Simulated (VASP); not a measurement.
# LiCu8 in VASP: single point with PBEsol

Aim: the single point of LiCu8 with PBEsol.

Everything below comes from runs of VASP 6.6.1. Logs are shortened: lines on timing, memory, paths and dates and some standing lists are left out, and cuts for length are marked.

### 1 The cell of the first run

The cell holds a slab with vacuum, 9 atoms: a = 2.553 Å, b = 2.553 Å, c = 34.674 Å, α = 90.00°, β = 90.00°, γ = 60.00°.

### 2 Single point, PBEsol

The input, INCAR:

```
SYSTEM = LiCu8
ALGO = Normal
DIPOL = 0.5 0.5 0.500
EDIFF = 1E-6
ENCUT = 520
GGA = PS
IDIPOL = 3
ISIF = 2
ISMEAR = -1
LASPH = .TRUE.
LCHARG = .TRUE.
LDIPOL = .TRUE.
LELF = .TRUE.
LREAL = .FALSE.
LVACPOTAV = .TRUE.
LVHAR = .TRUE.
LWAVE = .FALSE.
NBANDS = 56
NELM = 100
PREC = Accurate
SIGMA = 0.1
```

The input, KPOINTS:

```
k-points
0
G
  18 18 1
  0 0 0
```

The input, POSCAR:

```
LiCu8
1.0
    2.5526554801      0.0000000000      0.0000000000
    1.2763277400      2.2106644929      0.0000000000
    0.0000000000      0.0000000000     34.6738757742
Cu Li
8 1
Direct
    0.3333333333      0.3333333333      0.2632262532
    0.6666666667      0.6666666667      0.3213050397
    0.0000000000      0.0000000000      0.3797807038
    0.3333333333      0.3333333333      0.4398903519
    0.6666666667      0.6666666667      0.5000000000
    0.0000000000      0.0000000000      0.5601096481
    0.3333333333      0.3333333333      0.6187133300
    0.6666666667      0.6666666667      0.6778370624
    0.0000000000      0.0000000000      0.7372812964
```

Potentials or basis: VASP PAW PBE potentials, release 64 (Cu, Li_sv).

Started as:

```
cat potpaw_PBE.64/Cu/POTCAR potpaw_PBE.64/Li_sv/POTCAR > POTCAR
mpirun -np 1 vasp_std > vasp.out
```

OUTCAR:

```text
SYSTEM = LiCu8
   EDIFF = 1E-6
   ENCUT = 520
   GGA = PS
   ISIF = 2
   ISMEAR = -1
   LASPH = .TRUE.
   LREAL = .FALSE.
   NELM = 100
   PREC = Accurate

 ion  position               nearest neighbor table
   1  0.333  0.333  0.263-   2 2.50   2 2.50   2 2.50
   2  0.667  0.667  0.321-   1 2.50   1 2.50   1 2.50   3 2.51   3 2.51   3 2.51
   3  0.000  0.000  0.380-   2 2.51   2 2.51   2 2.51   4 2.55   4 2.55   4 2.55
   4  0.333  0.333  0.440-   3 2.55   5 2.55   5 2.55   3 2.55   3 2.55   5 2.55
   5  0.667  0.667  0.500-   6 2.55   4 2.55   4 2.55   6 2.55   6 2.55   4 2.55
   6  0.000  0.000  0.560-   7 2.51   7 2.51   7 2.51   5 2.55   5 2.55   5 2.55
   7  0.333  0.333  0.619-   6 2.51   6 2.51   6 2.51   8 2.52   8 2.52   8 2.52
   8  0.667  0.667  0.678-   7 2.52   7 2.52   7 2.52   9 2.53   9 2.53   9 2.53
   9  0.000  0.000  0.737-   8 2.53   8 2.53   8 2.53

  LATTYP: Found a hexagonal cell.
 ALAT       =     2.5526554801
 C/A-ratio  =    13.5834530138

  Lattice vectors:

 A1 = (  -1.2763277400,  -2.2106644929,   0.0000000000)
 A2 = (   2.5526554801,   0.0000000000,   0.0000000000)
 A3 = (   0.0000000000,   0.0000000000,  34.6738757742)

Analysis of symmetry for initial positions (statically):
=====================================================================
 Subroutine PRICEL returns:
 Original cell was already a primitive cell.

 Routine SETGRP: Setting up the symmetry group for a
 hexagonal supercell.

 Subroutine GETGRP returns: Found  6 space group operations
 (whereof  6 operations were pure point group operations)
 out of a pool of 24 trial point group operations.

The static configuration has the point symmetry C_3v.

Analysis of symmetry for dynamics (positions and initial velocities):
=====================================================================
 Subroutine PRICEL returns:
 Original cell was already a primitive cell.

 Routine SETGRP: Setting up the symmetry group for a
 hexagonal supercell.

 Subroutine GETGRP returns: Found  6 space group operations
 (whereof  6 operations were pure point group operations)
 out of a pool of 24 trial point group operations.

The dynamic configuration has the point symmetry C_3v.

 Subroutine INISYM returns: Found  6 space group operations
 (whereof  6 operations are pure point group operations),
 and found     1 'primitive' translations

----------------------------------------------------------------------------------------

                                     Primitive cell

  volume of cell :     195.6669

  direct lattice vectors                    reciprocal lattice vectors
     2.552655480  0.000000000  0.000000000     0.391748909 -0.226176338  0.000000000
     1.276327740  2.210664493  0.000000000     0.000000000  0.452352676  0.000000000
     0.000000000  0.000000000 34.673875774     0.000000000  0.000000000  0.028840156

  length of vectors
     2.552655480  2.552655480 34.673875774     0.452352676  0.452352676  0.028840156

  position of ions in fractional coordinates (direct lattice)
     0.333333333  0.333333333  0.263226253
     0.666666667  0.666666667  0.321305040
     0.000000000  0.000000000  0.379780704
     0.333333333  0.333333333  0.439890352
     0.666666667  0.666666667  0.500000000
     0.000000000  0.000000000  0.560109648
     0.333333333  0.333333333  0.618713330
     0.666666667  0.666666667  0.677837062
     0.000000000  0.000000000  0.737281296

  ion indices of the primitive-cell ions
   primitive index   ion index
                 1           1
                 2           2
                 3           3
                 4           4
                 5           5
                 6           6
                 7           7
                 8           8
                 9           9

----------------------------------------------------------------------------------------

 KPOINTS: k-points

Automatic generation of k-mesh.
 Grid dimensions read from file:
 generate k-points for:   18   18    1

 Generating k-lattice:

  Cartesian coordinates                     Fractional coordinates (reciprocal lattice)
     0.021763828 -0.012565352  0.000000000     0.055555556  0.000000000  0.000000000
     0.000000000  0.025130704  0.000000000     0.000000000  0.055555556  0.000000000
     0.000000000  0.000000000  0.028840156     0.000000000  0.000000000  1.000000000

  Length of vectors
     0.025130704  0.025130704  0.028840156

  Shift w.r.t. Gamma in fractional coordinates (k-lattice)
     0.000000000  0.000000000  0.000000000

 Subroutine IBZKPT returns following result:
 ===========================================

 Found     37 irreducible k-points:

 Following reciprocal coordinates:
            Coordinates               Weight
  0.000000  0.000000  0.000000      1.000000
  0.055556  0.000000  0.000000      6.000000
  0.111111  0.000000  0.000000      6.000000
  0.166667  0.000000  0.000000      6.000000
  0.222222 -0.000000  0.000000      6.000000
  0.277778  0.000000  0.000000      6.000000
[... 16 lines left out ...]
  0.444444  0.111111  0.000000     12.000000
  0.500000  0.111111  0.000000     12.000000
 [... further k-points ...]
   k-points           NKPTS =     37   k-points in BZ     NKDIM =     37   number of bands    NBANDS=     56
   number of dos      NEDOS =    301   number of ions     NIONS =      9
   total plane-waves  NPLWV = 108000
   dimension x,y,z NGX =    20 NGY =   20 NGZ =  270
   dimension x,y,z NGXF=    40 NGYF=   40 NGZF=  540
   ions per type =               8   1
   NGX,Y,Z   is equivalent  to a cutoff of  13.03, 13.03, 12.95 a.u.
   NGXF,Y,Z  is equivalent  to a cutoff of  26.05, 26.05, 25.89 a.u.
 SYSTEM =  LiCu8
   PREC   = accura    normal or accurate (medium, high low for compatibility)
   ISTART =      0    job   : 0-new  1-cont  2-samecut
   ICHARG =      2    charge: 1-file 2-atom 10-const
   ISPIN  =      1    spin polarized calculation?
   LNONCOLLINEAR =      F non collinear calculations
   LSORBIT =      F    spin-orbit coupling
   LASPH  =      T    aspherical Exc in radial PAW
   ENCUT  =  520.0 eV  38.22 Ry    6.18 a.u.   4.75  4.75 64.47*2*pi/ulx,y,z
   NELM   =    100;   NELMIN=  2; NELMDL= -5     # of ELM steps
   EDIFF  = 0.1E-05   stopping-criterion for ELM
   LREAL  =      F    real-space projection
   EDIFFG = 0.1E-04   stopping-criterion for IOM
   NSW    =      0    number of steps for IOM
   IBRION =     -1    ionic relax: 0-MD 1-quasi-New 2-CG
   NFREE  =      0    steps in history (QN), initial steepest desc. (CG)
   ISIF   =      2    stress and relaxation
   ISYM   =      2    0-nonsym 1-usesym 2-fastsym
   POTIM  = 0.5000    time-step for ionic-motion
   TEBEG  =    0.0;   TEEND  =   0.0 temperature during run
   PSTRESS=    0.0 pullay stress
   NELECT =      91.0000    total number of electrons
   NUPDOWN=      -1.0000    fix difference up-down
   EMIN   =  10.00;   EMAX   =-10.00  energy-range for DOS
   EFERMI =   0.00;   METHOD = LEGACY
   ISMEAR =    -1;   SIGMA  =   0.10  broadening in eV -4-tet -1-fermi 0-gaus
   EFERMI_NEDOS =   21; number of points for ismear=-14 and -15
   IALGO  =     38    algorithm
   IMIX   =      4    mixing-type and parameters
     AMIX     =   0.40;   BMIX     =  1.00
     AMIX_MAG =   1.60;   BMIX_MAG =  1.00
  volume/ion in A,a.u.               =      21.74       146.71
  Fermi-wavevector in a.u.,A,eV,Ry     =   1.268380  2.396891 21.888897  1.608789
  Thomas-Fermi vector in A             =   2.401478
   LORBIT       =      0    0 simple, 1 ext, 2 COOP (PROOUT), +10 PAW based schemes
   GGA     = PS    functional components
   LHFCALC =     F    Hartree Fock is set to
   AEXX    =    0.0000 exact exchange contribution
   IVDW    =     0    specifies the selected vdW correction
   LEPSILON=     F    determine dielectric tensor
   LRPA    =     F    only Hartree local field effects (RPA)
 non-spin polarized calculation
  energy-cutoff  :      520.00
  volume of cell :      195.67
 maximum number of plane-waves:      5301
   NGX =  9   NGY =  9   NGZ =129

 dipolmoment           0.000000      0.000000      0.042377 electrons x Angstroem

 number of electron      90.9999980 magnetization

 dipolmoment           0.000000      0.000000     -0.025005 electrons x Angstroem

 Free energy of the ion-electron system (eV)
  ---------------------------------------------------
  ext. energy  EPLUGINS =         0.00000000
  ---------------------------------------------------
  free energy    TOTEN  =       -35.46177385 eV

  energy without entropy =      -35.36371602  energy(sigma->0) =      -35.41274493

 E-fermi :   1.7494     XC(G=0):  -7.3327

 val. band max:        1.7434068880   @ k =   0.5000   0.1111   0.0000
 cond. band min:       1.7531834293   @ k =   0.4444   0.1111   0.0000
 fundamental gap:      0.0097765413
 Fermi energy:         1.7494070455

 k-point     1 :       0.0000    0.0000    0.0000
  band No.  band energies     occupation
      1     -44.0220      2.00000
      2      -7.6349      2.00000
      3      -7.3344      2.00000
      4      -6.7032      2.00000
      5      -5.9029      2.00000
      6      -5.0294      2.00000
[... 48 lines left out ...]
     55       6.7938      0.00000
     56       7.2175      0.00000

 k-point     2 :       0.0556    0.0000    0.0000
  band No.  band energies     occupation
      1     -44.0193      2.00000
      2      -7.5349      2.00000
      3      -7.2358      2.00000
      4      -6.6070      2.00000
      5      -5.8100      2.00000
      6      -4.9413      2.00000
[... 48 lines left out ...]
     55       6.8734      0.00000
     56       7.2964      0.00000

 k-point     3 :       0.1111    0.0000    0.0000
  band No.  band energies     occupation
      1     -44.0116      2.00000
      2      -7.2381      2.00000
      3      -6.9432      2.00000
      4      -6.3222      2.00000
      5      -5.5369      2.00000
      6      -4.6846      2.00000
[... 1172 lines left out ...]
 k-point    23 :       0.4444    0.1111    0.0000
  band No.  band energies     occupation
      1     -43.9402      2.00000
      2      -3.6032      2.00000
      3      -3.4992      2.00000
      4      -3.2805      2.00000
      5      -3.1334      2.00000
      6      -2.9746      2.00000
[... 48 lines left out ...]
     55       8.4437      0.00000
     56       9.2881      0.00000

 k-point    24 :       0.5000    0.1111    0.0000
  band No.  band energies     occupation
      1     -43.9329      2.00000
      2      -3.2794      2.00000
      3      -3.1700      2.00000
      4      -3.0691      2.00000
      5      -3.0010      2.00000
      6      -2.9246      2.00000
[... 48 lines left out ...]
     55       8.0289      0.00000
     56       8.7379      0.00000

 [... further k-points ...]
[... 5 lines left out ...]
  --------------------------------------------------------------------------------------
  -------------------------------------------------------------------------------------
  Total       -1.7178738     -1.7178738     -0.9017328      0.0000000      0.0000000      0.0000000
  in kB      -14.0664468    -14.0664468     -7.3836486      0.0000000      0.0000000      0.0000000
  external PRESSURE =     -11.8388474 kB  Pullay stress =       0.0000000 kB

 VOLUME and BASIS-vectors are now :
 -----------------------------------------------------------------------------
  energy-cutoff  :      520.00
  volume of cell :      195.67
      direct lattice vectors                 reciprocal lattice vectors
     2.552655480  0.000000000  0.000000000     0.391748909 -0.226176338  0.000000000
     1.276327740  2.210664493  0.000000000     0.000000000  0.452352676  0.000000000
     0.000000000  0.000000000 34.673875774     0.000000000  0.000000000  0.028840156

 POSITION                                       TOTAL-FORCE (eV/Angst)
 -----------------------------------------------------------------------------------
      1.27633      0.73689      9.12707         0.000000     -0.000000     -0.024006
      2.55266      1.47378     11.14089         0.000000      0.000000     -0.001326
      0.00000      0.00000     13.16847         0.000000     -0.000000      0.210102
      1.27633      0.73689     15.25270         0.000000     -0.000000      0.002008
      2.55266      1.47378     17.33694        -0.000000     -0.000000     -0.010779
      0.00000      0.00000     19.42117         0.000000     -0.000000     -0.203010
      1.27633      0.73689     21.45319        -0.000000     -0.000000      0.003058
      2.55266      1.47378     23.50324         0.000000     -0.000000      0.009004
      0.00000      0.00000     25.56440        -0.000000     -0.000000      0.014949
 -----------------------------------------------------------------------------------
    total drift:                               -0.000000     -0.000000      0.004289

  FREE ENERGIE OF THE ION-ELECTRON SYSTEM (eV)
  ---------------------------------------------------
  free  energy   TOTEN  =       -35.4617738454 eV

  energy  without entropy=      -35.3637160201  energy(sigma->0) =      -35.41274493

 vacuum level on the upper side and lower side of the slab         5.872         6.677
```

It took 22 min on 1 thread of Intel Xeon Platinum 8375C at 2.90GHz (Ice Lake), shared host; peak memory 0.49 GiB.

What came out:

* Free energy: -35.4618 eV
* Largest force: 0.210 eV/Å
* Band gap on the k mesh: zero (an odd number of electrons rules out a gap without spin polarisation)

Forces in eV/Å, atoms in the order of the input:
```
Cu   0.000  0.000 -0.024
Cu   0.000  0.000 -0.001
Cu   0.000  0.000  0.210
Cu   0.000  0.000  0.002
Cu   0.000  0.000 -0.011
Cu   0.000  0.000 -0.203
Cu   0.000  0.000  0.003
Cu   0.000  0.000  0.009
Li   0.000  0.000  0.015
```

Levels at points of the mesh, in eV from the Fermi level:
| k point | band 43 | band 44 | band 45 | band 46 | band 47 | band 48 | band 49 | band 50 |
| --- | --- | --- | --- | --- | --- | --- | --- | --- |
| (0.00, 0.00, 0.00) | -1.88 | -1.88 | -1.73 | -1.73 | -1.73 | -1.62 | -1.62 | -0.70 |
| (0.50, 0.00, 0.00) | -0.30 | 0.25 | 0.66 | 0.94 | 1.14 | 1.29 | 1.40 | 1.48 |

Caveat: the cutoff is under 1.25 times the usual one of these potentials, so pressure, stress and relaxed cells hold a basis-set (Pulay) error; the PAW data sets were made with another functional, which shifts forces and pressure a little.
